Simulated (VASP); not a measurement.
```xyz
2
Lattice="2.8891 0.0000 0.0000 0.0000 2.8891 0.0000 0.0000 0.0000 2.8891" Properties=species:S:1:pos:R:3 pbc="T T T"
Zn     1.4446     1.4446     1.4446
Ni     0.0000     0.0000     0.0000
```

The base run (VASP): PBE GGA, plane waves, VASP's PBE PAW potentials (set 64). Settings: 400 eV cut-off, 11×11×11 Γ-centred mesh, first-order Methfessel-Paxton smearing of 0.10 eV, potentials Zn Ni.

One setting is varied; ΔE counts from the most expensive setting. The base run took about 10 core-seconds. Times come from single runs on busy shared machines, so they are rough: good to a factor of about 2.

Pressures at a finite cut-off, here 400 eV, hold a Pulay part, which wasn't tested here.

```tsv
setting	cost over the base run	electronic steps	ΔE (meV/atom)	pressure (GPa)
KPOINTS 3×3×3 Γ-centred mesh	about 1/3	13	-22.0	0.23
KPOINTS 9×9×9 Γ-centred mesh	within a factor of 2	12	2.8	0.27
base run	reference	12	1.0	0.12
KPOINTS 10×10×10 Γ-centred mesh	within a factor of 2	12	-4.3	0.00
KPOINTS 14×14×14 Γ-centred mesh	within a factor of 2	12	-0.2	0.13
KPOINTS 15×15×15 Γ-centred mesh	within a factor of 2	12	-1.2	0.10
KPOINTS 16×16×16 Γ-centred mesh	about 3 times	12	0.0	0.06
```

Left out are runs that failed, have no time on record or changed the cell.

The structure comes from a computed database's ZnNi entry (Pm-3m); how it stands against other phases isn't given here. The cell was not relaxed at this level.
